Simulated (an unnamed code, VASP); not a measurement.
# Cross-check of LaGaS3 between VASP and the unnamed code, part 3 of 3

Aim: how closely do two programs agree when they are given the same cell, functional and k mesh? The cell is generated by rule, not measured, and may not be a known phase. The cell is taken from a series of runs on this material, whose earlier steps may have relaxed, scaled, displaced or heated it; both programs get it as it stands.

VASP 6.6.1 and the unnamed code.

So far: The structure; VASP: zone-centre phonons, PBEsol.

The structure was built from a prototype and need not be the compound's stable phase.

### 3. The unnamed code: zone-centre phonons, PBEsol

Level of this step: the unnamed code beside VASP: Kohn-Sham DFT, plane waves, PBEsol (unnamed code).

The unnamed code runs on its PAW soft_1 files.

The same cell, functional, mesh and smearing now go to the unnamed code, which takes its cutoff from its data sets.

Contents of input.yaml:

```yaml
crystal:
  lattice:
    - [4.6785878409, 0.0, 0.0]
    - [0.0, 4.6785878409, 0.0]
    - [0.0, 0.0, 4.6785878409]
  atoms:
    - { symbol: La, position: [0.0, 0.0, 0.0] }
    - { symbol: Ga, position: [0.5, 0.5, 0.5] }
    - { symbol: S, position: [0.5, 0.5, 0.0] }
    - { symbol: S, position: [0.5, 0.0, 0.5] }
    - { symbol: S, position: [0.0, 0.5, 0.5] }
kpoints:
  mp_grid: { grid: [8, 8, 8] }
hamiltonian:
  xc: pbesol
  pseudopotentials: { kind: paw, paw: { folder: soft_1 }, xc_functional: pbe }
scf:
  occupations: { method: methfessel_paxton, width: 0.2 }
output:
  eigenvalues: true
phonons:
  method: dfpt
  qmesh: [4, 4, 4]
  temperatures: { t_max: 1000, t_step: 50 }
  qpath:
    path:
      - [[0.0, 0.0, 0.0], [0.0, 0.5, 0.0], [0.5, 0.5, 0.0], [0.0, 0.0, 0.0], [0.5, 0.5, 0.5], [0.0, 0.5, 0.0]]
      - [[0.5, 0.5, 0.5], [0.5, 0.5, 0.0]]
    npoints: 10
```

On the command line:

```console
> dft run input.yaml --threads 8 --pin off --max-ram 16384MiB --backend cpu --events-out ev --progress --plain --runs-dir out
```

Numbers of over 12 decimals in the logs are rounded to 6 here.

The log of the run:

```text
Engine: dft, aarch64-unknown-linux-gnu
Pseudopotentials: kind: paw
Pseudopotential: La, paw, valence charge 11, recommended cutoff 420 eV (normal), soft_1/La.paw
Pseudopotential: Ga, paw, valence charge 13, recommended cutoff 420 eV (normal), soft_1/Ga.paw
Pseudopotential: S, paw, valence charge 6, recommended cutoff 420 eV (normal), soft_1/S.paw
Functional definition: PBEsol
  exchange = pbesol_x
  correlation = pbesol_c
Crystal: 5 atoms, lattice volume = 102.410 Å³
Basis set: ecut = 420 eV, 2007 PW (Γ), exchange–correlation on 64×64×64 points (8 copies of the dense FFT grid, shifted against one another)
Bands: 26, of which v1, the nominal top of the filled ones, is band 21 counted from 1 (20 counted from 0)
Symmetry: 48 space group operations
k-points: 35 of 512
Non-local potential: La, projectors of the file, l = 0: 3, l = 1: 2, l = 2: 2, l = 3: 3
Non-local potential: Ga, projectors of the file, l = 0: 2, l = 1: 2, l = 2: 3, l = 3: 1
Non-local potential: S, projectors of the file, l = 0: 2, l = 1: 2, l = 2: 1
PAW form: soft (Blöchl's): semilocal exchange-correlation on the pseudo side does not see the compensation charge
PAW frozen core: La, regenerated for the run's functional, and the local potential with it (the file was generated under x = pbe(κ = 0.804, μ = 0.219515), c = pbe(β = 0.066725))
PAW frozen core: Ga, regenerated for the run's functional, and the local potential with it (the file was generated under x = pbe(κ = 0.804, μ = 0.219515), c = pbe(β = 0.066725))
PAW frozen core: S, regenerated for the run's functional, and the local potential with it (the file was generated under x = pbe(κ = 0.804, μ = 0.219515), c = pbe(β = 0.066725))
PAW one-centre angular grid: La, 590 points (default); XC on 64 Gauss nodes
PAW one-centre angular grid: Ga, 590 points (default); XC on 64 Gauss nodes
PAW one-centre angular grid: S, 110 points (default); XC on 64 Gauss nodes
Initial density: superposition of atomic densities (chi_scale 0.1, normalization cell, long waves kept (reshape's long-wave potential 0.00 eV rms))
Initial wavefunctions: pseudopotential atomic-orbital guess
Functional: x = pbesol(κ = 0.804, μ = 0.123457), c = pbesol(β = 0.046)
SCF iter   1: F=—  HF=-12565.457446 eV  |F-HF|=—  |Δ(HF+E_count)|=         —  Δρ=3.95e-2  dr2=2.44e0  ethr=3.10e-3  ⟨swp⟩=7.8  Hψ=16072  notcnv=0  defer=21
automatic band count: the SCF goes on with 31 bands, as 26 were too few: they end inside the smearing window of the response
automatic band count: the SCF goes on with 41 bands, as 31 were too few: they end inside the smearing window of the response
preconditioner: auto → Kerker (q_TF=auto, 2.352 Å⁻¹)  [metal: Δε(μ)=0.036 eV  Ē_g=12.885 eV  σ=0.200 eV  W_gap=0.15  n_scr=26 (ndim 8)  ℏωp=23.2 eV  f_vac=0.000  D(μ)=1.47/eV (n_scr^D=6)]
SCF iter   2: F=—  HF=-12565.252579 eV  |F-HF|=—  |Δ(HF+E_count)|=   2.05e-1  S|Δr|=    0.00e0  Δρ=2.45e-2  dr2=9.67e-1  ethr=3.10e-3  ⟨swp⟩=1.9  Hψ=1877  notcnv=0  defer=82
SCF iter   3: F=—  HF=-12565.105732 eV  |F-HF|=—  |Δ(HF+E_count)|=   1.47e-1  S|Δr|=    0.00e0  Δρ=7.91e-3  dr2=1.17e-1  ethr=2.30e-3  ⟨swp⟩=2.0  Hψ=1706  notcnv=0  defer=82
SCF iter   4: F=—  HF=-12565.082801 eV  |F-HF|=—  |Δ(HF+E_count)|=   2.29e-2  S|Δr|=    0.00e0  Δρ=5.10e-3  dr2=4.24e-2  ethr=2.78e-4  ⟨swp⟩=2.0  Hψ=2379  notcnv=0  defer=169
SCF iter   5: F=—  HF=-12565.071833 eV  |F-HF|=—  |Δ(HF+E_count)|=   1.10e-2  S|Δr|=    0.00e0  Δρ=1.97e-3  dr2=2.01e-3  ethr=1.01e-4  ⟨swp⟩=2.0  Hψ=2220  notcnv=0  defer=202
SCF iter   6: F=—  HF=-12565.070978 eV  |F-HF|=—  |Δ(HF+E_count)|=   8.55e-4  S|Δr|=    0.00e0  Δρ=4.62e-4  dr2=2.12e-4  ethr=4.78e-6  ⟨swp⟩=2.5  Hψ=1536  notcnv=0  defer=211
SCF iter   7: F=—  HF=-12565.070931 eV  |F-HF|=—  |Δ(HF+E_count)|=   4.70e-5  S|Δr|=    0.00e0  Δρ=5.26e-5  dr2=5.79e-6  ethr=5.04e-7  ⟨swp⟩=2.1  Hψ=1674  notcnv=0  defer=211
SCF iter   8: F=—  HF=-12565.070931 eV  |F-HF|=—  |Δ(HF+E_count)|=   4.98e-7  S|Δr|=    0.00e0  Δρ=1.42e-5  dr2=5.90e-7  ethr=1.38e-8  ⟨swp⟩=2.0  Hψ=1776  notcnv=0  defer=211
SCF iter   9: F=—  HF=-12565.070931 eV  |F-HF|=—  |Δ(HF+E_count)|=   1.27e-9  S|Δr|=    0.00e0  Δρ=4.20e-6  dr2=3.06e-8  ethr=1.40e-9  ⟨swp⟩=2.3  Hψ=1698  notcnv=0  defer=257
SCF iter  10: F=—  HF=-12565.070931 eV  |F-HF|=—  |Δ(HF+E_count)|=  3.93e-10  S|Δr|=    0.00e0  Δρ=6.56e-7  dr2=4.45e-10  ethr=7.28e-11  ⟨swp⟩=2.1  Hψ=1493  notcnv=0  defer=257
SCF iter  11: F=—  HF=-12565.070931 eV  |F-HF|=—  |Δ(HF+E_count)|=  1.11e-10  S|Δr|=    0.00e0  Δρ=1.69e-7  dr2=3.50e-11  ethr=1.06e-12  ⟨swp⟩=2.1  Hψ=1756  notcnv=0  defer=257
SCF iter  12: F=-12565.070931 eV  HF=-12565.070931 eV  |F-HF|=1.82e-12  |Δ(HF+E_count)|=  7.28e-12  S|Δr|=    0.00e0  Δρ=4.64e-8  dr2=1.49e-12  ethr=1.00e-12  ⟨swp⟩=13.6  Hψ=8862  notcnv=0
SCF 1 converged in 12 iterations: F = -12565.070931 eV  dr2 = 1.49e-12
[...]
SCF iter   5: F=-12565.070931 eV  HF=-12565.070931 eV  |F-HF|=5.46e-12  |Δ(HF+E_count)|=  5.46e-12  S|Δr|=    0.00e0  Δρ=7.61e-8  dr2=5.38e-12  ethr=1.00e-12  ⟨swp⟩=3.2  Hψ=2005  notcnv=0
SCF 2 converged in 5 iterations: F = -12565.070931 eV  dr2 = 5.38e-12
[...]
DFPT response loops at q = (0.25, 0.25, -0.5) (fractional): mixed as the last ones told, above
NSCF: frozen V_eff on 400 k-points
DFPT response loops at q = (0.25, -0.5, -0.5) (fractional): mixed as the last ones told, above
NSCF: frozen V_eff on 250 k-points
DFPT response loops at q = (-0.5, -0.5, -0.5) (fractional): mixed as the last ones told, above
SCF converged after 12 iterations
Stability not checked: this state was not tested for a lower state beside it, because cold or Methfessel-Paxton smearing, or corrected tetrahedra, fill the levels in a way that the test cannot read (fill_not_monotonic; see scf.lower_state_search)
Free energy (F): -12565.070931 eV
Harris-Foulkes:  -12565.070931 eV  (|F-HF|=1.82e-12)
Internal energy: -12565.074777 eV  (E = F + TS)
E sigma→0 (E₀):  -12565.071892 eV
Entropy (-TS):   0.003846 eV (0.769 meV/atom)
Fermi energy:    9.243907 eV
--- Per-component energies (eV) ---
  E_band       = -45.771708
  E_kinetic    = 614.289070
  E_local      = -2293.233446  (includes V_loc(G=0)·N_el)
  E_nonlocal   = 104.968729
  E_hartree    = 1247.952263
  E_xc         = -469.357630
  E_vxc        = -449.492817  (∫ρ·V_xc dr)
  E_paw        = -9062.472231  (= ΣΔE_a)
  E_vpaw       = -518.207563  (= ΣTr[D̂ρ^β])
  E_aug_tail   = -0.000218  (compensation charges beyond the density's cutoff)
  E_ewald      = -2708.439177
  E_core_change = 1.217863  (= ΣΔE_core)
  E_smearing   = 0.003846  (= −TS)
  E_closure    = 0.000000  (closes the sum)
  Σ components = -12565.070931   (vs F -12565.070931, Δ=0.00e0)
--- Band table (eV; the first three rows and the last of 35) ---
  k-point 0: bands = [... 17 lower, 7.8415, 7.8415, 8.8069, 8.8069, 8.8069, 10.6306, 10.6306, 11.1184, ... 16 higher]
  k-point 1: bands = [... 17 lower, 7.7078, 7.7078, 8.6897, 8.6897, 8.7969, 10.7507, 10.8742, 11.0962, ... 16 higher]
  k-point 2: bands = [... 17 lower, 7.4575, 7.4575, 8.4091, 8.4091, 9.5470, 10.9537, 11.0653, 11.0770, ... 16 higher]
  k-point 34: bands = [... 17 lower, 8.9227, 9.3992, 9.3992, 9.3992, 11.0832, 11.0832, 11.0832, 11.1373, ... 16 higher]
--- Phonons (Γ-DFPT): 4 representative perturbations + reference (Σ response iterations 13) ---
  ASR residual: 8.147e-5 → 0.000e0 eV/Å²; symmetrization residual: 5.324e-6 eV/Å²
  ASR residual per site (eV/Å²): 7.86e-6 8.15e-5 1.65e-5 1.65e-5 1.65e-5
  Γ frequencies (cm⁻¹): -102.44 -102.44 -102.44 -98.45 -98.45 -98.45 0.00 0.00 0.00 49.53 49.53 49.53 356.78 356.78 356.78
--- Phonons (arbitrary-q DFPT): 10 irreducible q on the 4×4×4 mesh ---
  q = [0.0000, 0.0000, 0.0000] (star 1, of the zone-centre solve; hermiticity 8.89e-7, symmetrization 2.98e-12): -102.44 -102.44 -102.44 -98.45 -98.45 -98.45 -0.00 0.00 0.00 49.53 49.53 49.53 356.78 356.78 356.78
  q = [0.0000, 0.0000, 0.2500] (star 6, 9 solved perturbations in 1560 linear systems a pass and spin channel, the states on 200 of 512 k-point pairs; hermiticity 7.11e-7, symmetrization 2.80e-12): -94.76 -94.76 -81.03 -81.03 -80.37 26.13 32.42 32.42 62.02 62.02 75.53 139.58 356.73 359.03 359.03
  q = [0.0000, 0.0000, -0.5000] (star 3, 9 solved perturbations in 975 linear systems a pass and spin channel, the states on 125 of 512 k-point pairs; hermiticity 6.25e-7, symmetrization 2.98e-8): -89.28 -89.28 -57.22 -57.22 -53.21 33.32 33.32 54.07 73.94 73.94 129.30 207.63 350.36 363.13 363.13
  q = [0.0000, 0.2500, 0.2500] (star 12, 9 solved perturbations in 2460 linear systems a pass and spin channel, the states on 320 of 512 k-point pairs; hermiticity 6.69e-7, symmetrization 2.77e-13): -135.05 -106.14 -79.70 -64.35 -56.10 36.82 51.35 67.15 76.14 136.46 144.24 153.41 309.40 361.97 389.18
  q = [0.0000, 0.2500, -0.5000] (star 12, 15 solved perturbations on 200 of 512 k-point pairs; hermiticity 6.50e-7, symmetrization 2.96e-7): -144.67 -87.43 -85.34 -68.11 -33.79 35.02 72.18 79.48 85.64 157.57 162.82 210.95 278.30 366.02 394.09
  q = [0.0000, -0.5000, -0.5000] (star 3, 9 solved perturbations in 975 linear systems a pass and spin channel, the states on 125 of 512 k-point pairs; hermiticity 6.56e-7, symmetrization 8.13e-8): -164.65 -108.97 -108.97 -18.72 16.93 16.93 89.10 89.10 93.59 182.02 216.32 216.32 223.00 369.76 398.51
  q = [0.2500, 0.2500, 0.2500] (star 8, 4 solved perturbations in 1376 linear systems a pass and spin channel, the states on 512 of 512 k-point pairs; hermiticity 3.77e-7, symmetrization 4.60e-12): -144.05 -129.38 -129.38 -59.28 -59.28 31.53 101.08 101.08 149.36 151.15 151.15 165.27 307.15 307.15 413.33
  q = [0.2500, 0.2500, -0.5000] (star 12, 9 solved perturbations in 2460 linear systems a pass and spin channel, the states on 320 of 512 k-point pairs; hermiticity 5.70e-7, symmetrization 6.61e-8): -153.90 -139.65 -130.60 -62.32 -51.75 15.39 111.47 121.25 157.50 160.11 167.95 215.21 264.05 306.07 419.38
  q = [0.2500, -0.5000, -0.5000] (star 6, 9 solved perturbations in 1560 linear systems a pass and spin channel, the states on 200 of 512 k-point pairs; hermiticity 5.47e-7, symmetrization 8.88e-8): -174.14 -150.00 -150.00 -56.34 -56.34 -38.49 127.15 127.15 163.56 167.74 220.99 220.99 225.26 287.49 424.97
  q = [-0.5000, -0.5000, -0.5000] (star 1, 4 solved perturbations in 350 linear systems a pass and spin channel, the states on 125 of 512 k-point pairs; hermiticity 3.65e-7, symmetrization 1.30e-8): -185.03 -185.03 -185.03 -63.90 -63.90 -63.90 141.95 141.95 141.95 224.78 224.78 226.21 226.21 226.21 431.32
  sum rule: each row above includes the acoustic sum rule's correction from the zone centre's row sums; it moved no ω² by more than (0.56 cm⁻¹)²
  mesh force constants: q→R imaginary residual 7.32e-19; ASR residual 8.147e-5 → 0.000e0 eV/Å²; symmetrization residual 2.487e-14 eV/Å²
  interpolated dispersion: 62 rows × 15 modes
  density of states and harmonic sums: on the 16×16×16 q-mesh, interpolated from the force constants of a 4×4×4 supercell (no non-analytic term)
  largest difference from the sums on the solved wave vectors: F 4.28e-2 eV, S 5.10e-5 and C_V 1.08e-5 eV/K
  zero-point energy: 0.112531 eV/cell   skipped modes (ω ≤ 0): 874, of them read as no rigid motion or as one in doubt: 871 (5.219e0 modes/cell left out, lowest -185.03 cm⁻¹)   left out of the sums: 3.48e-1 of the cell's modes: C_V's classical limit lies that fraction below 3 k_B per atom; for a crystal, a wire or a layer, F and S can be off by more, and a phonons.interpolated_qmesh denser along its periods is the remedy for the sampling
```

The job ended after 11 min (8 threads of Arm Neoverse V1, shared host; peak memory 4.4 GiB).

Reading the cycles: dr2 is the Hartree energy of the density residual (eV), the measure of convergence; HF is the Harris–Foulkes estimate of the energy, which meets the free energy F at convergence.

### 4. Comparison

Known differences besides the potentials themselves: VASP's run holds the zone centre alone; the cutoff is 420 eV in the unnamed code and 500 eV in VASP; the unnamed code makes its cores anew for this functional, VASP keeps those of its PBE data sets. Total energies have different zeros and are not compared.

Both answers:

```csv
quantity,unnamed code,VASP,difference
"optical mode 1 to 3 (imaginary, printed as negative) (cm⁻¹)",-102.4,-98.8,-3.6
"optical mode 4 to 6 (imaginary, printed as negative) (cm⁻¹)",-98.5,-82.9,-15.5
optical mode 7 to 9 (cm⁻¹),49.5,46.6,+2.9
optical mode 10 to 12 (cm⁻¹),356.8,354.3,+0.69 %
```

Modes are paired by rising frequency, not by their patterns, so a pair may set unlike modes beside each other; they are those without the splitting of longitudinal modes.

### 5. Outcome

```
r.m.s. difference of the optical zone-centre modes, each program's sorted by frequency (zone-centre phonons, PBEsol) : 8.2 cm⁻¹
difference in optical mode 10 to 12 (zone-centre phonons, PBEsol)                                                    : +0.7 %
```

**Reading.** The r.m.s. difference of the optical zone-centre modes, each program's sorted by frequency is 8.2 cm⁻¹ (zone-centre phonons, PBEsol). Among the rows given in per cent, the largest difference of the zone-centre phonons, PBEsol pair is in optical mode 10 to 12, +0.7 %. What causes the difference of the zone-centre phonons, PBEsol pair stays open here. How closely two codes agree says nothing of how well the functional describes the real material.

[Lines on the potential files, build, host, timing and source positions are cut from VASP's logs without a mark.]

[Logs are printed without paths, hosts, clocks, repeated set-up lines and the standing remarks that a program may print on its own settings, such as how far it seeks lower states.]

[Hosts, paths, dates, database ids (printed as entryN), source tags and the programs' standing remarks are cut or masked in the printed files.]

[VASP runs that did not converge can be left out without a line of their own.]
